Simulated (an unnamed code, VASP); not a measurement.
# SnTe (puckered SnTe monolayer): VASP beside the unnamed code

One calculation is typed for both programs; each brings its own data sets. How far apart do they land? Of the first pair: The structure shown is the start of the unnamed-code relaxation below; VASP solves that cell, so the two are compared at the walk's first step.

Program: the unnamed code. Level of theory: plane waves, with VASP 6.6.1 beside it; PBE with D3(BJ). Results are calculated unless marked as measured.

## (1) The starting structure

The cell holds 4 atoms: 2 Sn and 2 Te. Cell: a = 4.570 Å, b = 4.550 Å, c = 36.981 Å, α = 90.0°, β = 90.0°, γ = 90.0°. Vacuum lies along c.

## (2) the unnamed code: relaxation, PBE with D3(BJ)

The unnamed code runs on its default PAW (the set named soft_2) files.

The two programs are compared at the cell with which this relaxation starts, whose forces are those of its first step.

File input.yaml:

```yaml
crystal:
  lattice:
    - [4.57, 0.0, 0.0]
    - [0.0, 4.55, 0.0]
    - [0.0, 0.0, 36.9807999994]
  atoms:
    - { symbol: Sn, position: [0.06, 0.0, 0.4596980055] }
    - { symbol: Te, position: [0.44, 0.5, 0.4624021114] }
    - { symbol: Te, position: [0.94, 0.0, 0.5375978886] }
    - { symbol: Sn, position: [0.56, 0.5, 0.5403019945] }
  periodic: [true, true, false]
kpoints:
  mp_grid: { grid: [8, 8, 1] }
hamiltonian:
  xc: pbe
  dispersion: d3bj
scf:
  occupations: { method: fermi_dirac, width: 0.05 }
  convergence: { dr2_threshold: 1.0e-09 }
relax:
  f_tol: 0.004
  max_steps: 90
  cell: {}
output:
  write_potential: true
  write_density: true
  volumetric_format: npy
```

Run with:

```sh
$ dft run input.yaml --threads 2 --pin off --max-ram 3072MiB --backend cpu --events-out ev --progress --plain --runs-dir out
```

Numbers of over 12 decimals in the logs are rounded to 6 here.

The log of the run:

```text
Warning: relax.cell: scf.convergence.dr2_threshold = 1e-9 eV is looser than the 2.37387077758e-10 eV advised for a relaxation that steers and ends on the stress (1e-10 eV for each atom of the cell: 4, times the square of relax.cell.stress_2d_tol = 0.05 N/m over 13.0 Å (the atoms' height at the walk's start and 5 Å past either face), 3.852e-2 GPa, over a crystal's default 0.05). What an SCF threshold leaves in a stress goes as its square root, and in the free energy as the threshold itself, and one threshold admits the most on a small cell: [figures from the program's tests cut] Set scf.convergence.dr2_threshold to 2.37387077758e-10 eV or tighter. [rest of the remark cut]
Engine: dft, x86_64-unknown-linux-gnu
Pseudopotentials: kind: paw
Pseudopotential: Sn, paw, valence charge 14, recommended cutoff 420 eV (normal), Sn.paw
Pseudopotential: Te, paw, valence charge 16, recommended cutoff 420 eV (normal), Te.paw
Functional definition: PBE
  parameter kappa = 0.804
  parameter beta = 0.066725
  exchange = pbe_x(kappa = kappa, mu = beta*pi^2/3)
  correlation = pbe_c(beta = beta)
Crystal: 4 atoms, lattice volume = 768.960 Å³
Basis set: ecut = 420 eV, 15035 PW (Γ), exchange–correlation on 64×64×500 points (8 copies of the dense FFT grid, shifted against one another)
Bands: 36, of which v1, the nominal top of the filled ones, is band 30 counted from 1 (29 counted from 0)
Symmetry: 4 space group operations
Space group: Pmn21 (ITA 31), of the structure as read, at distance tolerance 9.2e-5 Å
k-points: 25 of 64 (time reversal used)
Non-local potential: Sn, projectors of the file, l = 0: 2, l = 1: 2, l = 2: 2, l = 3: 2
Non-local potential: Te, projectors of the file, l = 0: 2, l = 1: 2, l = 2: 2, l = 3: 2
PAW form: soft (Blöchl's): semilocal exchange-correlation on the pseudo side does not see the compensation charge
PAW one-centre angular grid: Sn, 590 points (default); XC on 64 Gauss nodes
PAW one-centre angular grid: Te, 590 points (default); XC on 64 Gauss nodes
Initial density: superposition of atomic densities (neutral atoms: chi_scale 0, normalization atom), corrected by the library's trained network
Initial wavefunctions: pseudopotential atomic-orbital guess
Functional: x = pbe(κ = 0.804, μ = 0.219515), c = pbe(β = 0.066725)
SCF iter   1: F=—  HF=-26009.974363 eV  |F-HF|=—  |Δ(HF+E_count)|=         —  Δρ=7.43e-4  dr2=7.40e-3  ethr=1.77e-3  ⟨swp⟩=15.1  Hψ=5853  notcnv=0
preconditioner: auto → Resta (q_TF=auto, 1.783 Å⁻¹)  ε∞=1.6  [insulator: Δε(μ)=1.132 eV  Ē_g=7.770 eV  σ=0.050 eV  W_gap=1.00  n_scr=72 (ndim 8)  ℏωp=6.0 eV  f_vac=0.796  D(μ)=0.00/eV (n_scr^D=0)  ε∞_Penn≈1.6  vacuum switching on, ρ_ref=4.4e-3 e/Å³]
SCF iter   2: F=—  HF=-26009.973812 eV  |F-HF|=—  |Δ(HF+E_count)|=   5.51e-4  Δρ=3.71e-4  dr2=1.55e-3  ethr=1.23e-5  ⟨swp⟩=3.4  Hψ=2307  notcnv=0  defer=23
SCF iter   3: F=—  HF=-26009.973904 eV  |F-HF|=—  |Δ(HF+E_count)|=   9.17e-5  Δρ=1.55e-4  dr2=2.51e-4  ethr=2.59e-6  ⟨swp⟩=3.8  Hψ=2027  notcnv=0  defer=23
SCF iter   4: F=—  HF=-26009.974102 eV  |F-HF|=—  |Δ(HF+E_count)|=   1.98e-4  Δρ=5.70e-5  dr2=5.44e-5  ethr=4.18e-7  ⟨swp⟩=3.6  Hψ=2123  notcnv=0  defer=23
SCF iter   5: F=—  HF=-26009.974099 eV  |F-HF|=—  |Δ(HF+E_count)|=   2.69e-6  Δρ=2.37e-5  dr2=8.25e-6  ethr=9.06e-8  ⟨swp⟩=3.4  Hψ=1822  notcnv=0  defer=23
SCF iter   6: F=—  HF=-26009.974100 eV  |F-HF|=—  |Δ(HF+E_count)|=   1.53e-6  Δρ=4.72e-6  dr2=1.77e-7  ethr=1.38e-8  ⟨swp⟩=3.8  Hψ=1940  notcnv=0  defer=23
SCF iter   7: F=—  HF=-26009.974107 eV  |F-HF|=—  |Δ(HF+E_count)|=   6.48e-6  Δρ=1.39e-6  dr2=2.00e-8  ethr=2.96e-10  ⟨swp⟩=3.0  Hψ=1894  notcnv=0  defer=23
SCF iter   8: F=—  HF=-26009.974107 eV  |F-HF|=—  |Δ(HF+E_count)|=   2.28e-8  Δρ=4.43e-7  dr2=1.94e-9  ethr=3.34e-11  ⟨swp⟩=3.1  Hψ=1805  notcnv=0  defer=23
SCF iter   9: F=-26009.974107 eV  HF=-26009.974107 eV  |F-HF|=9.09e-11  |Δ(HF+E_count)|=   1.42e-9  Δρ=1.11e-7  dr2=1.20e-10  ethr=1.67e-12  ⟨swp⟩=11.8  Hψ=6425  notcnv=0
SCF 1 converged in 9 iterations: F = -26009.974107 eV  dr2 = 1.20e-10
  greatest PAW one-centre occupation: 0.998 electrons in one spin orbital (limit 2), on the Te atom at site 1 (counted from 0), in its partial waves of l = 2
[...]
SCF 5 converged in 8 iterations: F = -26010.282328 eV  dr2 = 2.52e-10
relax step   5: F+E_penalty+E_count = -26010.28232769 eV  Δ(F+E_penalty+E_count) = -6.138e-4 eV  max|allowed force component| = 1.345e-2 eV/Å  Δτ_max = 0.0209 Å  P = +0.018 N/m  Ω = 785.922 Å³  energy of the carried Pulay correction = -5.125e-4 eV  fix = [c, alpha, beta]  reactions: c +0.000 N/m  (8 SCF iters, accepted)
[...]
relax step   6: F+E_penalty+E_count = -26010.28248275 eV  Δ(F+E_penalty+E_count) = -1.551e-4 eV  max|allowed force component| = 1.419e-3 eV/Å  Δτ_max = 0.0063 Å  P = -0.004 N/m  Ω = 786.062 Å³  energy of the carried Pulay correction = -5.167e-4 eV  fix = [c, alpha, beta]  reactions: c -0.000 N/m  (7 SCF iters, accepted)
[...]
relax step   7: F+E_penalty+E_count = -26010.28294871 eV  Δ(F+E_penalty+E_count) = -4.660e-4 eV  max|allowed force component| = 1.455e-3 eV/Å  Δτ_max = 0.0000 Å  P = -0.007 N/m  Ω = 786.062 Å³  fix = [c, alpha, beta]  reactions: c -0.000 N/m  stress off target by 1.43e-2 N/m on what of the cell is left free  SCF on the basis re-selected at this cell (its energy is not comparable with the rows above)  (6 SCF iters)
basis re-selected at this cell: Δ(F+E_penalty+E_count) = -4.660e-4 eV, ΔP = -0.002 N/m vs the last step (what re-selecting the basis moved, of the pressure what is left beyond the Pulay correction that the steps carried, after the strain that the cell walked since its last selection, with what the two solves' SCF thresholds leave and, on support functions, any second-order correction that the steps lacked; it is no m [...]
SCF converged after 6 iterations
an eigenvalue changed by more than its tolerance at an iteration that met the thresholds in force, so the SCF went on 1 time: the last check found none over its tolerance
Free energy (F): -26010.282949 eV
Harris-Foulkes:  -26010.282949 eV  (|F-HF|=3.73e-8)
Internal energy: -26010.282942 eV  (E = F + TS)
E sigma→0 (E₀):  -26010.282945 eV
Entropy (-TS):   -0.000007 eV (-0.002 meV/atom)
Fermi energy:    -3.800592 eV
--- Per-component energies (eV) ---
  E_band       = -1508.768707
  E_kinetic    = 729.506233
  E_local      = -118947.981089  (includes V_loc(G=0)·N_el)
  E_nonlocal   = -686.077744
  E_hartree    = 59627.938430
  E_xc         = -1013.441295
  E_vxc        = -399.060938  (∫ρ·V_xc dr)
  E_paw        = -17591.428869  (= ΣΔE_a)
  E_vpaw       = -1461.031887  (= ΣTr[D̂ρ^β])
  E_aug_tail   = -0.000371  (compensation charges beyond the density's cutoff)
  E_ewald      = 51872.251432
  E_disp       = -1.049668  (pairwise vdW)
  E_smearing   = -0.000007  (= −TS)
  E_closure    = -0.000000  (closes the sum)
  Σ components = -26010.282949   (vs F -26010.282949, Δ=0.00e0)
--- Forces (eV/Å), atoms counted from 1 ---
  atom   1  Sn     0.00145542     0.00000000     0.00007926
  atom   2  Te    -0.00145544     0.00000000    -0.00038809
  atom   3  Te    -0.00145544     0.00000000     0.00038809
  atom   4  Sn     0.00145542     0.00000000    -0.00007926
  max |Σ_I F_I| component: 2.52e-8 eV/Å
--- 2D stress c σ (N/m, compression-positive) ---
       -0.014266      -0.000000      -0.000000
       -0.000000       0.000804      -0.000000
       -0.000000      -0.000000      -0.000000
  P = ½ c Tr σ = -0.0067 N/m
--- Band table (eV; the first three rows and the last of 25) ---
  k-point 0: bands = [... 26 lower, -7.0473, -5.9623, -5.9383, -5.0996, -2.8575, -1.5312, -0.9978, -0.7079, ... 2 higher]
  k-point 1: bands = [... 26 lower, -6.8534, -5.9434, -5.5882, -5.1387, -2.8775, -1.4478, -1.2688, -1.2281, ... 2 higher]
  k-point 2: bands = [... 26 lower, -6.4654, -5.7420, -5.2822, -5.0000, -2.8427, -2.4419, -2.2184, -1.4447, ... 2 higher]
  k-point 24: bands = [... 26 lower, -7.4391, -7.4391, -5.9931, -5.9931, -1.5766, -1.5766, -0.4055, -0.4055, ... 2 higher]
  the weakly bound empty levels are not read free of the cell's end (no_gap_told)
--- Relaxed structure (6 steps of the walk, 6 accepted, 1 SCFs on fresh bases) ---
  F+E_penalty+E_count = -26010.28294871 eV   max|allowed force component| = 1.455e-3 eV/Å   (the final SCF, on the basis selected at the relaxed cell)
  cell:  # Å, volume = 786.0622 Å³
    - [4.672972, 0, 0]
    - [0, 4.548701, 0]
    - [0, 0, 36.9807999994]
  atoms:
    - { symbol: Sn, position: [0.025621, 0, 0.463023] }
    - { symbol: Te, position: [0.474379, 0.500000, 0.458110] }
    - { symbol: Te, position: [0.974379, 0, 0.541890] }
    - { symbol: Sn, position: [0.525621, 0.500000, 0.536977] }
```

It took 71 s on 2 threads of AMD EPYC 9R45 (Zen 5), shared host; peak memory 1.2 GiB.

Reading the cycles: dr2 is the Hartree energy of the density residual (eV), the measure of convergence; HF is the Harris–Foulkes estimate of the energy, which meets the free energy F at convergence.

## (3) VASP: single point, PBE with D3(BJ), start cell, pair 1

The same cell, functional, mesh and smearing now go to VASP, with its own data sets.

Lines of VASP's logs that name or quote its potential files are left out.

File INCAR:

```
SYSTEM = SnTe
PREC = Accurate
ENCUT = 400
EDIFF = 1E-06
NELM = 120
ISMEAR = -1
SIGMA = 0.05
LREAL = .FALSE.
ALGO = Normal
GGA = PE
IVDW = 12
NBANDS = 26
LORBIT = 11
LWAVE = .FALSE.
LCHARG = .FALSE.
ISIF = 2
LDIPOL = .TRUE.
IDIPOL = 3
DIPOL = 0.5 0.5 0.5
LVHAR = .TRUE.
LASPH = .TRUE.
GGA_COMPAT = .FALSE.
EFERMI = MIDGAP
NELMDL = -8
KPAR = 2
```

File POSCAR:

```
SnTe
1.0
    4.5700000000      0.0000000000      0.0000000000
    0.0000000000      4.5500000000      0.0000000000
    0.0000000000      0.0000000000     36.9808000000
Sn Te
2 2
Direct
    0.0600000000      0.0000000000      0.4596980055
    0.5600000000      0.5000000000      0.5403019945
    0.4400000000      0.5000000000      0.4624021114
    0.9400000000      0.0000000000      0.5375978886
```

File KPOINTS:

```
Automatic mesh
0
Gamma
8 8 1
0 0 0
```

PAW data sets: Sn_d and Te (PBE family, release 64).

Run with:

```sh
$ mpirun -np 2 vasp_std
```

The log of the run:

```text
[banner, memory and clock lines left out]
running    2 mpi-ranks, on    1 nodes
 distrk:  each k-point on    1 cores,    2 groups
 distr:  one band on    1 cores,    1 groups

 POSCAR found type information on POSCAR SnTe
 POSCAR found :  2 types and       4 ions
 LDA part: xc-table for (Slater+PW92), standard interpolation
 POSCAR, INCAR and KPOINTS ok, starting setup
 FFT: planning ... GRIDC
 FFT: planning ... GRID_SOFT
 FFT: planning ... GRID
 WAVECAR not read
 entering main loop
       N       E                     dE             d eps       ncg     rms          rms(c)
DAV:   1     0.229012808073E+03    0.22901E+03   -0.14477E+04  1804   0.905E+02
DAV:   2     0.905725774658E+01   -0.21996E+03   -0.21728E+03  1602   0.233E+02
DAV:   3    -0.138560626224E+02   -0.22913E+02   -0.22836E+02  1634   0.873E+01
DAV:   4    -0.146731042148E+02   -0.81704E+00   -0.81576E+00  1744   0.197E+01
DAV:   5    -0.146906375387E+02   -0.17533E-01   -0.17531E-01  1802   0.305E+00
DAV:   6    -0.146913833643E+02   -0.74583E-03   -0.74582E-03  1982   0.569E-01
DAV:   7    -0.146914010273E+02   -0.17663E-04   -0.17663E-04  2018   0.783E-02
DAV:   8    -0.146914015669E+02   -0.53956E-06   -0.54004E-06  1662   0.127E-02    0.704E+00
DAV:   9    -0.145358640599E+02    0.15554E+00   -0.31718E-01  1544   0.295E+00    0.459E+00
DAV:  10    -0.145141698051E+02    0.21694E-01   -0.27847E-01  1638   0.230E+00    0.717E-01
DAV:  11    -0.145051938877E+02    0.89759E-02   -0.42137E-02  1422   0.125E+00    0.703E-01
DAV:  12    -0.145058381311E+02   -0.64424E-03   -0.29665E-03  1540   0.254E-01    0.681E-01
DAV:  13    -0.145101016915E+02   -0.42636E-02   -0.80640E-03  1494   0.487E-01    0.160E+00
DAV:  14    -0.145028235876E+02    0.72781E-02   -0.37978E-02  1470   0.102E+00    0.753E-01
[...]
DAV:  26    -0.145028738582E+02   -0.42610E-04   -0.31942E-06  1418   0.863E-03    0.182E-02
DAV:  27    -0.145029304944E+02   -0.56636E-04   -0.15687E-06  1134   0.682E-03    0.252E-03
DAV:  28    -0.145029472132E+02   -0.16719E-04   -0.40877E-07  1196   0.311E-03    0.187E-03
DAV:  29    -0.145029658031E+02   -0.18590E-04   -0.48619E-07  1042   0.367E-03    0.531E-03
DAV:  30    -0.145029739094E+02   -0.81063E-05   -0.18496E-07  1068   0.200E-03    0.100E-03
DAV:  31    -0.145029777726E+02   -0.38632E-05   -0.12306E-07  1006   0.156E-03    0.331E-04
DAV:  32    -0.145029807854E+02   -0.30128E-05   -0.77403E-08  1020   0.880E-04    0.786E-04
DAV:  33    -0.145029814056E+02   -0.62018E-06   -0.63190E-09   982   0.490E-04
   1 F= -.15592529E+02 E0= -.15592529E+02  d E =-.111879E-05
```

[end of part 1 of 2]

[Lines on the potential files, build, host, timing and source positions are cut from VASP's logs without a mark.]

[Logs are printed without paths, hosts, clocks, repeated set-up lines and the standing remarks that a program may print on its own settings, such as how far it seeks lower states.]

[Hosts, paths, dates, database ids (printed as entryN), source tags and the programs' standing remarks are cut or masked in the printed files.]

[VASP runs that did not converge can be left out without a line of their own.]
